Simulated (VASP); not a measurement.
Level of theory: PBE GGA, VASP's PBE PAW potentials (set 64) (plane waves; VASP 6.6.1).

VASP input:

### INCAR
```
! general
SYSTEM = NaCl
PREC   = Accurate
ENCUT  = 300
LREAL  = .False.
LASPH  = .True.

! electronic loop
EDIFF  = 1E-6
NELM   = 100
ALGO   = Normal   ! blocked Davidson

! smearing
ISMEAR = -1
SIGMA  = 0.02   ! width (eV)

! functional
GGA    = PE   ! PBE

! ions
ISIF   = 2   ! forces and stress, cell fixed

! output
LWAVE  = .False.
LCHARG = .False.
```

KPOINTS:
```
Automatic mesh
0
Gamma
8 8 8
0 0 0
```

**POSCAR**
```
NaCl
3.8901580
  0.0000000000   0.7071067550   0.7071067550
  0.7071067550   0.0000000000   0.7071067550
  0.7071067550   0.7071067550   0.0000000000
Na Cl
1 1
Cartesian
  0.0000000000   0.0000000000   0.0000000000
  0.7071067550   0.7071067550   0.7071067550
```

POTCAR, in this order: Na_pv Cl (PBE.64 set). Program: vasp_std.

Output

### OSZICAR
```
       N       E                     dE             d eps       ncg     rms          rms(c)
DAV:   1     0.621207655122E+02    0.62121E+02   -0.58050E+03   689   0.906E+02
DAV:   2    -0.242491848196E+01   -0.64546E+02   -0.60403E+02   706   0.215E+02
DAV:   3    -0.685199992963E+01   -0.44271E+01   -0.44066E+01   752   0.602E+01
DAV:   4    -0.692114229862E+01   -0.69142E-01   -0.69108E-01   739   0.821E+00
DAV:   5    -0.692277269669E+01   -0.16304E-02   -0.16303E-02   788   0.120E+00    0.223E+00
DAV:   6    -0.674372438308E+01    0.17905E+00   -0.35121E-01   736   0.409E+00    0.171E+00
DAV:   7    -0.673191880606E+01    0.11806E-01   -0.89265E-02   746   0.207E+00    0.112E+00
DAV:   8    -0.673688251104E+01   -0.49637E-02   -0.82688E-03   659   0.999E-01    0.229E-01
DAV:   9    -0.673682646353E+01    0.56048E-04   -0.16392E-04   785   0.128E-01    0.112E-01
DAV:  10    -0.673692983137E+01   -0.10337E-03   -0.21119E-04   668   0.150E-01    0.305E-02
DAV:  11    -0.673692620340E+01    0.36280E-05   -0.15110E-05   743   0.459E-02    0.194E-03
DAV:  12    -0.673692692498E+01   -0.72158E-06   -0.71501E-07   674   0.942E-03
   1 F= -.67369269E+01 E0= -.67369269E+01  d E =-.423919E-11
```

File OUTCAR:
```
------------------------ aborting loop because EDIFF is reached ----------------------------------------
  FORCE on cell =-STRESS in cart. coord.  units (eV):
  Direction    XX          YY          ZZ          XY          YZ          ZX
  --------------------------------------------------------------------------------------
  Total        0.7482834      0.7482834      0.7482834      0.0000000     -0.0000000      0.0000000
  in kB       28.7998365     28.7998365     28.7998365      0.0000000     -0.0000000      0.0000000
  external PRESSURE =      28.7998365 kB  Pullay stress =       0.0000000 kB
  volume of cell :       41.63
      direct lattice vectors                 reciprocal lattice vectors
     0.000000000  2.750757000  2.750757000    -0.181768146  0.181768146  0.181768146
     2.750757000  0.000000000  2.750757000     0.181768146 -0.181768146  0.181768146
     2.750757000  2.750757000  0.000000000     0.181768146  0.181768146 -0.181768146
  FREE ENERGIE OF THE ION-ELECTRON SYSTEM (eV)
  ---------------------------------------------------
  free  energy   TOTEN  =        -6.7369269250 eV

  energy  without entropy=       -6.7369269250  energy(sigma->0) =       -6.73692692
```
(Selected blocks of OUTCAR.)

At this cut-off the stress carries a Pulay error, which pulls relaxed volumes low.

The structure comes from a computed database's NaCl entry; how it stands against other phases isn't given here. The cell was not relaxed at this level.
